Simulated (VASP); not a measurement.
# ThP (F-43m) in VASP: further runs

ThP is run at these levels: PBE; tasks: single point.

Program: VASP 6.6.1. These are calculated values, not measurements. Logs are shortened: lines on timing, memory, paths and dates and some standing lists are left out, and cuts for length are marked.

## (1) The cell of the first run

It takes space group F-43m (No. 216, cubic). The conventional cell has a = 6.453 Å, b = 6.453 Å, c = 6.453 Å, α = 90.00°, β = 90.00°, γ = 90.00°. Th (site symmetry -43m) has 4 P at 2.79 Å within 3.7 Å. P (site symmetry -43m) has 4 Th at 2.79 Å within 3.7 Å.

## (2) Single point, PBE

INCAR

```
PREC = Accurate
ENCUT = 500
EDIFF = 1E-6
ISMEAR = 0
SIGMA = 0.05
LREAL = F
LASPH = T
NELM = 200
ALGO = Normal
ISIF = 2
LWAVE = F
LCHARG = F
GGA = PE
NBANDS = 16
GGA_COMPAT = F
LMAXMIX = 6
```

KPOINTS

```
Automatic mesh
0
Gamma
  6 6 6
```

POSCAR

```
ThP
1.0
    0.0000000000      3.2264643129      3.2264643129
    3.2264643129      0.0000000000      3.2264643129
    3.2264643129      3.2264643129      0.0000000000
Th P
1 1
Direct
    0.0000000000      0.0000000000      0.0000000000
    0.2500000000      0.2500000000      0.2500000000
```

Potentials or basis: VASP PAW PBE potentials, release 64 (Th, P).

Launch:

```console
$ cat potpaw_PBE.64/Th/POTCAR potpaw_PBE.64/P/POTCAR > POTCAR
$ mpirun -np 1 vasp_std > vasp.out
```

OUTCAR:

```text
PREC = Accurate
   ENCUT = 500
   EDIFF = 1E-6
   ISMEAR = 0
   LREAL = F
   LASPH = T
   NELM = 200
   ISIF = 2
   GGA = PE

 ion  position               nearest neighbor table
   1  0.000  0.000  0.000-   2 2.79   2 2.79   2 2.79   2 2.79
   2  0.250  0.250  0.250-   1 2.79   1 2.79   1 2.79   1 2.79

  LATTYP: Found a face centered cubic cell.
 ALAT       =     6.4529286258

  Lattice vectors:

 A1 = (   0.0000000000,   3.2264643129,   3.2264643129)
 A2 = (   3.2264643129,   0.0000000000,   3.2264643129)
 A3 = (   3.2264643129,   3.2264643129,   0.0000000000)

Analysis of symmetry for initial positions (statically):
=====================================================================
 Subroutine PRICEL returns:
 Original cell was already a primitive cell.

 Routine SETGRP: Setting up the symmetry group for a
 face centered cubic supercell.

 Subroutine GETGRP returns: Found 24 space group operations
 (whereof 24 operations were pure point group operations)
 out of a pool of 48 trial point group operations.

The static configuration has the point symmetry T_d .

Analysis of symmetry for dynamics (positions and initial velocities):
=====================================================================
 Subroutine PRICEL returns:
 Original cell was already a primitive cell.

 Routine SETGRP: Setting up the symmetry group for a
 face centered cubic supercell.

 Subroutine GETGRP returns: Found 24 space group operations
 (whereof 24 operations were pure point group operations)
 out of a pool of 48 trial point group operations.

The dynamic configuration has the point symmetry T_d .

 Subroutine INISYM returns: Found 24 space group operations
 (whereof 24 operations are pure point group operations),
 and found     1 'primitive' translations

----------------------------------------------------------------------------------------

                                     Primitive cell

  volume of cell :      67.1755

  direct lattice vectors                    reciprocal lattice vectors
     0.000000000  3.226464313  3.226464313    -0.154968396  0.154968396  0.154968396
     3.226464313  0.000000000  3.226464313     0.154968396 -0.154968396  0.154968396
     3.226464313  3.226464313  0.000000000     0.154968396  0.154968396 -0.154968396

  length of vectors
     4.562909590  4.562909590  4.562909590     0.268413136  0.268413136  0.268413136

  position of ions in fractional coordinates (direct lattice)
     0.000000000  0.000000000  0.000000000
     0.250000000  0.250000000  0.250000000

  ion indices of the primitive-cell ions
   primitive index   ion index
                 1           1
                 2           2

----------------------------------------------------------------------------------------

 KPOINTS: Automatic mesh

Automatic generation of k-mesh.
 Grid dimensions read from file:
 generate k-points for:    6    6    6

 Generating k-lattice:

  Cartesian coordinates                     Fractional coordinates (reciprocal lattice)
    -0.025828066  0.025828066  0.025828066     0.166666667  0.000000000  0.000000000
     0.025828066 -0.025828066  0.025828066     0.000000000  0.166666667  0.000000000
     0.025828066  0.025828066 -0.025828066     0.000000000  0.000000000  0.166666667

  Length of vectors
     0.044735523  0.044735523  0.044735523

  Shift w.r.t. Gamma in fractional coordinates (k-lattice)
     0.000000000  0.000000000  0.000000000

 Subroutine IBZKPT returns following result:
 ===========================================

 Found     16 irreducible k-points:

 Following reciprocal coordinates:
            Coordinates               Weight
  0.000000  0.000000  0.000000      1.000000
  0.166667  0.000000  0.000000      8.000000
  0.333333  0.000000  0.000000      8.000000
  0.500000  0.000000  0.000000      4.000000
  0.166667  0.166667  0.000000      6.000000
  0.333333  0.166667  0.000000     24.000000
[... 8 lines left out ...]
 -0.333333  0.333333  0.166667     24.000000
 -0.333333  0.500000  0.166667     12.000000
   k-points           NKPTS =     16   k-points in BZ     NKDIM =     16   number of bands    NBANDS=     16
   number of dos      NEDOS =    301   number of ions     NIONS =      2
   total plane-waves  NPLWV =  46656
   dimension x,y,z NGX =    36 NGY =   36 NGZ =   36
   dimension x,y,z NGXF=    72 NGYF=   72 NGZF=   72
   ions per type =               1   1
   NGX,Y,Z   is equivalent  to a cutoff of  13.12, 13.12, 13.12 a.u.
   NGXF,Y,Z  is equivalent  to a cutoff of  26.23, 26.23, 26.23 a.u.
 SYSTEM =  unknown system
   PREC   = accura    normal or accurate (medium, high low for compatibility)
   ISTART =      0    job   : 0-new  1-cont  2-samecut
   ICHARG =      2    charge: 1-file 2-atom 10-const
   ISPIN  =      1    spin polarized calculation?
   LNONCOLLINEAR =      F non collinear calculations
   LSORBIT =      F    spin-orbit coupling
   LASPH  =      T    aspherical Exc in radial PAW
   ENCUT  =  500.0 eV  36.75 Ry    6.06 a.u.   8.32  8.32  8.32*2*pi/ulx,y,z
   NELM   =    200;   NELMIN=  2; NELMDL= -5     # of ELM steps
   EDIFF  = 0.1E-05   stopping-criterion for ELM
   LREAL  =      F    real-space projection
   EDIFFG = 0.1E-04   stopping-criterion for IOM
   NSW    =      0    number of steps for IOM
   IBRION =     -1    ionic relax: 0-MD 1-quasi-New 2-CG
   NFREE  =      0    steps in history (QN), initial steepest desc. (CG)
   ISIF   =      2    stress and relaxation
   ISYM   =      2    0-nonsym 1-usesym 2-fastsym
   POTIM  = 0.5000    time-step for ionic-motion
   TEBEG  =    0.0;   TEEND  =   0.0 temperature during run
   PSTRESS=    0.0 pullay stress
   NELECT =      17.0000    total number of electrons
   NUPDOWN=      -1.0000    fix difference up-down
   EMIN   =  10.00;   EMAX   =-10.00  energy-range for DOS
   EFERMI =   0.00;   METHOD = LEGACY
   ISMEAR =     0;   SIGMA  =   0.05  broadening in eV -4-tet -1-fermi 0-gaus
   EFERMI_NEDOS =   21; number of points for ismear=-14 and -15
   IALGO  =     38    algorithm
   IMIX   =      4    mixing-type and parameters
     AMIX     =   0.40;   BMIX     =  1.00
     AMIX_MAG =   1.60;   BMIX_MAG =  1.00
  volume/ion in A,a.u.               =      33.59       226.66
  Fermi-wavevector in a.u.,A,eV,Ry     =   1.035510  1.956830 14.589267  1.072281
  Thomas-Fermi vector in A             =   2.169857
   LORBIT       =      0    0 simple, 1 ext, 2 COOP (PROOUT), +10 PAW based schemes
   GGA     = PE    functional components
   LHFCALC =     F    Hartree Fock is set to
   AEXX    =    0.0000 exact exchange contribution
   IVDW    =     0    specifies the selected vdW correction
   LEPSILON=     F    determine dielectric tensor
   LRPA    =     F    only Hartree local field effects (RPA)
 non-spin polarized calculation
 Gauss-broadening in eV      SIGMA  =   0.05
  energy-cutoff  :      500.00
  volume of cell :       67.18
 maximum number of plane-waves:      1724
 NGX is ok and might be reduce to    36
   NGX = 17   NGY = 17   NGZ = 17

 number of electron      16.9999999 magnetization

 Free energy of the ion-electron system (eV)
  ---------------------------------------------------
  ext. energy  EPLUGINS =         0.00000000
  ---------------------------------------------------
  free energy    TOTEN  =       -14.32931738 eV

  energy without entropy =      -14.32411310  energy(sigma->0) =      -14.32671524

 E-fermi :   5.0686     XC(G=0):  -9.0901

 val. band max:        5.0684736844   @ k =   0.1667   0.0000   0.0000
 cond. band min:       5.1070977249   @ k =   0.3333   0.1667   0.0000
 fundamental gap:      0.0386240405
 Fermi energy:         5.0685937980

 k-point     1 :       0.0000    0.0000    0.0000
  band No.  band energies     occupation
      1     -35.2968      2.00000
      2     -13.1033      2.00000
      3     -13.1033      2.00000
      4     -13.1033      2.00000
      5      -5.5868      2.00000
      6       1.6543      2.00000
[... 8 lines left out ...]
     15       6.9101      0.00000
     16       6.9101      0.00000

 k-point     2 :       0.1667    0.0000    0.0000
  band No.  band energies     occupation
      1     -35.2942      2.00000
      2     -13.2166      2.00000
      3     -13.1165      2.00000
      4     -13.1165      2.00000
      5      -5.3548      2.00000
      6       1.4836      2.00000
[... 8 lines left out ...]
     15       6.9154      0.00000
     16       7.0359      0.00000

 k-point     3 :       0.3333    0.0000    0.0000
  band No.  band energies     occupation
      1     -35.2890      2.00000
      2     -13.4274      2.00000
      3     -13.1427      2.00000
      4     -13.1427      2.00000
      5      -4.9364      2.00000
      6       1.6160      2.00000
[... 8 lines left out ...]
     15       6.9240      0.00000
     16       7.2343      0.00000

 k-point     4 :       0.5000    0.0000    0.0000
  band No.  band energies     occupation
      1     -35.2864      2.00000
      2     -13.5261      2.00000
      3     -13.1557      2.00000
      4     -13.1557      2.00000
      5      -4.7549      2.00000
      6       1.9680      2.00000
[... 8 lines left out ...]
     15       6.9287      0.00000
     16       7.3551      0.00000

 k-point     5 :       0.1667    0.1667    0.0000
  band No.  band energies     occupation
      1     -35.2933      2.00000
      2     -13.2231      2.00000
      3     -13.1363      2.00000
      4     -13.1363      2.00000
      5      -5.2747      2.00000
      6       1.2484      2.00000
[... 8 lines left out ...]
     15       6.9241      0.00000
     16       6.9241      0.00000

 k-point     6 :       0.3333    0.1667    0.0000
  band No.  band energies     occupation
      1     -35.2890      2.00000
      2     -13.3802      2.00000
      3     -13.1703      2.00000
      4     -13.1657      2.00000
      5      -4.9120      2.00000
      6       1.2032      2.00000
[... 8 lines left out ...]
     15       6.9428      0.00000
     16       7.0282      0.00000

 k-point     7 :       0.5000    0.1667    0.0000
  band No.  band energies     occupation
      1     -35.2856      2.00000
      2     -13.4966      2.00000
      3     -13.2131      2.00000
      4     -13.1753      2.00000
      5      -4.6514      2.00000
      6       1.6268      2.00000
[... 8 lines left out ...]
     15       6.9658      0.00000
     16       7.1257      0.00000

 k-point     8 :      -0.3333    0.1667    0.0000
  band No.  band energies     occupation
      1     -35.2864      2.00000
      2     -13.4651      2.00000
      3     -13.2229      2.00000
      4     -13.1559      2.00000
      5      -4.7142      2.00000
      6       1.6947      2.00000
[... 8 lines left out ...]
     15       6.9723      0.00000
     16       7.1265      0.00000

 k-point     9 :      -0.1667    0.1667    0.0000
  band No.  band energies     occupation
      1     -35.2907      2.00000
      2     -13.3271      2.00000
      3     -13.1757      2.00000
      4     -13.1264      2.00000
      5      -5.0569      2.00000
      6       1.3876      2.00000
[... 8 lines left out ...]
     15       6.9445      0.00000
     16       7.0186      0.00000

 k-point    10 :       0.3333    0.3333    0.0000
  band No.  band energies     occupation
      1     -35.2865      2.00000
      2     -13.4409      2.00000
      3     -13.2013      2.00000
      4     -13.2013      2.00000
      5      -4.6946      2.00000
      6       0.8832      2.00000
[... 8 lines left out ...]
     15       6.9725      0.00000
     16       6.9725      0.00000

 k-point    11 :       0.5000    0.3333    0.0000
  band No.  band energies     occupation
      1     -35.2839      2.00000
      2     -13.5002      2.00000
      3     -13.2555      2.00000
      4     -13.2142      2.00000
      5      -4.4906      2.00000
      6       1.0662      2.00000
[... 8 lines left out ...]
     15       7.0056      0.00000
     16       7.0409      0.00000

 k-point    12 :      -0.3333    0.3333    0.0000
  band No.  band energies     occupation
      1     -35.2839      2.00000
      2     -13.4731      2.00000
      3     -13.3083      2.00000
      4     -13.1916      2.00000
      5      -4.4859      2.00000
      6       1.5656      2.00000
[... 8 lines left out ...]
     15       7.0347      0.00000
     16       7.1212      0.00000

 k-point    13 :       0.5000    0.5000    0.0000
  band No.  band energies     occupation
      1     -35.2830      2.00000
      2     -13.5407      2.00000
      3     -13.2334      2.00000
      4     -13.2334      2.00000
      5      -4.4346      2.00000
      6       0.8245      2.00000
[... 8 lines left out ...]
     15       7.0049      0.00000
     16       7.0049      0.00000

 k-point    14 :       0.5000    0.3333    0.1667
  band No.  band energies     occupation
      1     -35.2856      2.00000
      2     -13.4527      2.00000
      3     -13.2496      2.00000
      4     -13.1858      2.00000
      5      -4.6252      2.00000
      6       1.3152      2.00000
[... 8 lines left out ...]
     15       7.0136      0.00000
     16       7.0309      0.00000

 k-point    15 :      -0.3333    0.3333    0.1667
  band No.  band energies     occupation
      1     -35.2839      2.00000
      2     -13.4796      2.00000
      3     -13.2885      2.00000
      4     -13.2050      2.00000
      5      -4.4854      2.00000
      6       1.7022      2.00000
[... 8 lines left out ...]
     15       7.0283      0.00000
     16       7.1367      0.00000

 k-point    16 :      -0.3333    0.5000    0.1667
  band No.  band energies     occupation
      1     -35.2830      2.00000
      2     -13.4979      2.00000
      3     -13.2806      2.00000
      4     -13.2353      2.00000
      5      -4.4131      2.00000
      6       1.2914      2.00000
[... 8 lines left out ...]
     15       7.0531      0.00000
     16       7.0677      0.00000

------------------------ aborting loop because EDIFF is reached ----------------------------------------

  FORCE on cell =-STRESS in cart. coord.  units (eV):
  Direction    XX          YY          ZZ          XY          YZ          ZX
  --------------------------------------------------------------------------------------
  -------------------------------------------------------------------------------------
  Total       -0.1703617     -0.1703617     -0.1703617      0.0000000     -0.0000000      0.0000000
  in kB       -4.0632351     -4.0632351     -4.0632351      0.0000000     -0.0000000      0.0000000
  external PRESSURE =      -4.0632351 kB  Pullay stress =       0.0000000 kB

 VOLUME and BASIS-vectors are now :
 -----------------------------------------------------------------------------
  energy-cutoff  :      500.00
  volume of cell :       67.18
      direct lattice vectors                 reciprocal lattice vectors
     0.000000000  3.226464313  3.226464313    -0.154968396  0.154968396  0.154968396
     3.226464313  0.000000000  3.226464313     0.154968396 -0.154968396  0.154968396
     3.226464313  3.226464313  0.000000000     0.154968396  0.154968396 -0.154968396

 POSITION                                       TOTAL-FORCE (eV/Angst)
 -----------------------------------------------------------------------------------
      0.00000      0.00000      0.00000         0.000000      0.000000      0.000000
      1.61323      1.61323      1.61323        -0.000000     -0.000000     -0.000000
 -----------------------------------------------------------------------------------
    total drift:                                0.000000      0.000000      0.000000

  FREE ENERGIE OF THE ION-ELECTRON SYSTEM (eV)
  ---------------------------------------------------
  free  energy   TOTEN  =       -14.3293173804 eV

  energy  without entropy=      -14.3241130958  energy(sigma->0) =      -14.32671524
```

It took 24 s on 1 thread of Intel Xeon Platinum 8488C (Sapphire Rapids), shared host; peak memory 0.21 GiB.

Results:

```yaml
Free_energy: -14.3293 eV
Pressure: -0.4 GPa
```

Caveat: spin-orbit coupling is left out, which moves the levels of the heavy elements.

## (3) Single point, PBE

This run uses another cell than the first one, of 35.36 Å³/atom, 1.053 times its volume.

INCAR

```
ALGO = Normal
EDIFF = 1E-6
ENCUT = 500
GGA = PE
GGA_COMPAT = False
ISIF = 2
ISMEAR = 0
LASPH = True
LCHARG = False
LMAXMIX = 6
LREAL = False
LWAVE = False
NBANDS = 16
NELM = 200
PREC = Accurate
SIGMA = 0.05
```

KPOINTS

```
k-points
0
Gamma
  6 6 6
```

POSCAR

```
ThP
1.0
    0.0000000000      3.2821039421      3.2821039421
    3.2821039421      0.0000000000      3.2821039421
    3.2821039421      3.2821039421      0.0000000000
Th P
1 1
Direct
    0.0000000000      0.0000000000      0.0000000000
    0.2500000000      0.2500000000      0.2500000000
```

Potentials or basis: VASP PAW PBE potentials, release 64 (Th, P).

Launch:

```console
$ cat potpaw_PBE.64/Th/POTCAR potpaw_PBE.64/P/POTCAR > POTCAR
$ mpirun -np 1 vasp_std > vasp.out
```

It took 21 s on 1 thread of Intel Xeon Platinum 8488C (Sapphire Rapids), shared host; peak memory 0.21 GiB.

The run converged. Its results:

```
Free energy : -14.2856 eV
Pressure    : -3.5 GPa
```

Levels at points of the mesh, in eV from the Fermi level:
```csv
k point,band 6,band 7,band 8,band 9,band 10,band 11,band 12,band 13
"(0.00, 0.00, 0.00)",-3.30,-3.30,-3.30,-0.57,1.21,1.21,1.21,1.27
"(0.50, 0.00, 0.00)",-3.10,-2.86,-2.86,0.48,0.79,0.88,0.88,1.49
"(0.50, 0.50, 0.00)",-4.10,-1.90,-1.90,-0.29,0.63,1.05,1.23,1.23
```

Caveat: spin-orbit coupling is left out, which moves the levels of the heavy elements.
